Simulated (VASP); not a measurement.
All values below come from PBE GGA with D4 dispersion, VASP's PBE PAW potentials (set 64) (plane waves; VASP).

Input for VASP

**INCAR**
```
IVDW  =  13   # D4
PREC  =  Accurate
ALGO  =  Normal
LREAL  =  .FALSE.   # projection in real space or not
NELM  =  100   # most electronic steps
LCHARG  =  .FALSE.
ICHARG  =  11
SIGMA  =  0.05   # width (eV)
LASPH  =  .TRUE.   # aspherical one-centre terms
GGA  =  PE
SYSTEM  =  HfN
ENCUT  =  520   # plane-wave cut-off (eV)
LORBIT  =  11   # lm-projected
LMAXMIX  =  6
ISMEAR  =  0   # Gaussian
EDIFF  =  1E-7   # SCF stop (eV)
LWAVE  =  .FALSE.
```

File KPOINTS:
```
k-points along high-symmetry lines
15
Line-mode
Reciprocal
  0.000000   0.000000   0.000000 ! GAMMA
  0.500000   0.000000   0.500000 ! X

  0.500000   0.000000   0.500000 ! X
  0.625000   0.250000   0.625000 ! U

  0.375000   0.375000   0.750000 ! K
  0.000000   0.000000   0.000000 ! GAMMA

  0.000000   0.000000   0.000000 ! GAMMA
  0.500000   0.500000   0.500000 ! L

  0.500000   0.500000   0.500000 ! L
  0.500000   0.250000   0.750000 ! W

  0.500000   0.250000   0.750000 ! W
  0.500000   0.000000   0.500000 ! X
```

POSCAR:
```
HfN
3.187830
  0.0000000000   0.7071067617   0.7071067617
  0.7071067617   0.0000000000   0.7071067617
  0.7071067617   0.7071067617   0.0000000000
Hf N
1 1
Cart
  0.0000000000   0.0000000000   0.0000000000
  0.7071067617   0.7071067617   0.7071067617
```

POTCAR, in this order: Hf_pv N (PBE.64 set). Program: vasp_std. Read from the step before: CHGCAR.

Output of the run:

File OUTCAR:
```
 ion  position               nearest neighbor table
   1  0.000  0.000  0.000-   2 2.25   2 2.25   2 2.25   2 2.25   2 2.25   2 2.25
   2  0.500  0.500  0.500-   1 2.25   1 2.25   1 2.25   1 2.25   1 2.25   1 2.25
  LATTYP: Found a face centered cubic cell.
 ALAT       =     4.5082722966
 Subroutine PRICEL returns:
 Original cell was already a primitive cell.
 Subroutine GETGRP returns: Found 48 space group operations
The static configuration has the point symmetry O_h .
The dynamic configuration has the point symmetry O_h .
 Subroutine INISYM returns: Found 48 space group operations
   k-points           NKPTS =     90   k-points in BZ     NKDIM =     90   number of bands    NBANDS=     11
   number of dos      NEDOS =    301   number of ions     NIONS =      2
   total plane-waves  NPLWV =  13824
   dimension x,y,z NGX =    24 NGY =   24 NGZ =   24
   dimension x,y,z NGXF=    48 NGYF=   48 NGZF=   48
   ions per type =               1   1
   PREC   = accura    normal or accurate (medium, high low for compatibility)
   ISTART =      0    job   : 0-new  1-cont  2-samecut
   ICHARG =     11    charge: 1-file 2-atom 10-const
   ISPIN  =      1    spin polarized calculation?
   LNONCOLLINEAR =      F non collinear calculations
   LSORBIT =      F    spin-orbit coupling
   INIWAV =      1    electr: 0-lowe 1-rand  2-diag
   ENCUT  =  520.0 eV  38.22 Ry    6.18 a.u.   5.93  5.93  5.93*2*pi/ulx,y,z
...
```

**OSZICAR**
```
       N       E                     dE             d eps       ncg     rms          rms(c)
DAV:   1     0.386815231219E+02    0.38682E+02   -0.83121E+03  1980   0.129E+03
DAV:   2    -0.171735970771E+02   -0.55855E+02   -0.51891E+02  2582   0.248E+02
DAV:   3    -0.195278311278E+02   -0.23542E+01   -0.22977E+01  2629   0.402E+01
DAV:   4    -0.195569079880E+02   -0.29077E-01   -0.28662E-01  2513   0.415E+00
DAV:   5    -0.195574944870E+02   -0.58650E-03   -0.58423E-03  2527   0.428E-01
DAV:   6    -0.195575124105E+02   -0.17924E-04   -0.17923E-04  2667   0.541E-02
DAV:   7    -0.195575127179E+02   -0.30732E-06   -0.30747E-06  2520   0.668E-03
DAV:   8    -0.195575127273E+02   -0.94615E-08   -0.94249E-08  1914   0.103E-03
   1 F= -.20126237E+02 E0= -.20124531E+02  d E =-.341291E-02
```

**OUTCAR**
```
 val. band max:        8.0208866133   @ k =   0.0357   0.0000   0.0357

 cond. band min:       8.0929103642   @ k =   0.0000   0.0000   0.0000



 k-point     1 :       0.0000    0.0000    0.0000
  band No.  band energies     occupation
      1     -22.6848      2.00000
      2     -22.6848      2.00000
      3     -22.6848      2.00000
      4      -9.1059      2.00000
      5       5.4069      2.00000
      6       5.4069      2.00000
      7       5.4069      2.00000
      8       8.0929      0.79931
      9       8.0929      0.79930
     10       8.0929      0.79930
     11      10.3023      0.00000

 k-point     2 :       0.0357    0.0000    0.0357
  band No.  band energies     occupation
      1     -22.6979      2.00000
      2     -22.6888      2.00000
      3     -22.6888      2.00000
      4      -9.0659      2.00000
      5       5.1341      2.00000
      6       5.3468      2.00000
      7       5.3468      2.00000
      8       8.0209      1.92540
      9       8.2194      0.00013
     10       8.2194      0.00013
     11      10.3603      0.00000

 k-point     3 :       0.0714    0.0000    0.0714
  band No.  band energies     occupation
      1     -22.7362      2.00000
      2     -22.7006      2.00000
      3     -22.7006      2.00000
      4      -8.9501      2.00000
      5       4.4881      2.00000
      6       5.1986      2.00000
      7       5.1986      2.00000
      8       7.8175      2.00000
      9       8.5649      0.00000
     10       8.5649      0.00000
     11      10.4523      0.00000

 k-point     4 :       0.1071    0.0000    0.1071
  band No.  band energies     occupation
      1     -22.7962      2.00000
      2     -22.7196      2.00000
      3     -22.7196      2.00000
      4      -8.7713      2.00000
      5       3.7232      2.00000
      6       5.0200      2.00000
      7       5.0200      2.00000
      8       7.5145      2.00000
      9       9.0643      0.00000
     10       9.0643      0.00000
...
```

The density is held fixed in this step, so its total energy and stress have no physical meaning. Unless said otherwise, spin-orbit coupling is left out, though it shifts the bands of the heavy elements here.

The compound is HfN in the rock salt structure. It was relaxed first. The electron count is odd and the run is not spin-polarised, which forces a metal.
